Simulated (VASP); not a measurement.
A run of VASP 6.6.1 is set up as follows.

File INCAR:

```
PREC     = Accurate       # precision mode
ENCUT    = 520            # plane-wave cutoff, eV
EDIFF    = 1E-6           # SCF threshold, eV
ISMEAR   = 0              # smearing method
SIGMA    = 0.1            # smearing width, eV
LREAL    = Auto         
LASPH    = T              # aspherical terms in the spheres
NELM     = 60             # most SCF steps
ALGO     = Normal         # electronic algorithm
ISIF     = 2              # what is computed and relaxed
LWAVE    = F              # write WAVECAR
LCHARG   = T              # write CHGCAR
GGA      = PE             # functional
LELF     = T              # ELF
LVHAR    = T            
ISYM     = 0            
NBANDS   = 73             # bands
```

KPOINTS

```
Automatic mesh
0
Gamma
  1 1 1
  0.25 0.25 0.25
```

POSCAR

```
NaZnCl3
1.0
    7.6218281802      0.0383331360      0.2400697116
    0.0503837467      6.7782302650     -0.4650905497
    0.2455717053     -0.5373378309      9.2515762825
Na Cl Zn
3 9 3
Direct
    0.6813905105      0.4933753739      0.8419834710
    0.6219112301      0.9734397696      1.0974181046
    0.8004328514      0.5273610021      0.3188104452
    0.1639071872      0.3078113807      0.8709747447
    0.4134979143      0.7824007415     -0.1012488040
    0.6498522098      0.3517109267      0.0941226696
    0.1471923483      0.5985907282      0.2228336652
    0.8675326995      0.3991954969      0.5773879372
    0.5755968720      0.8529012454      0.3687898990
    0.9113161839      0.7935624603      0.9336000377
    0.3697115204      0.4289259735      0.5187716428
    0.1183910726     -0.0630855833      0.5539015932
    0.1645298455      0.6401854374      0.9702112628
    0.1325668951      0.2779347315      0.6237843733
    0.3139700889      0.7209221659      0.4168519504
```

Potentials or basis: VASP PAW PBE potentials, release 64 (Na_pv, Cl, Zn).

Launch:

```sh
$ cat potpaw_PBE.64/Na_pv/POTCAR potpaw_PBE.64/Cl/POTCAR potpaw_PBE.64/Zn/POTCAR > POTCAR
$ mpirun -np 1 vasp_std > vasp.out
```

Problem. Estimate the pressure.

Solution. 0.0 GPa.

Problem. What does it give for the largest force?

Solution. 0.044 eV/Å.

Stress tensor (GPa, compression positive):
```
 0.03 -0.01  0.06
-0.01  0.03 -0.01
 0.06 -0.01  0.04
```

Caveat: the k points lie up to 0.93 Å⁻¹ apart.

The PBE single point behind this (15 atoms in its input) took 51 s (wall time) on one MPI rank of Intel Xeon 6975P-C (Granite Rapids). The host was shared with other jobs, which can slow a run.
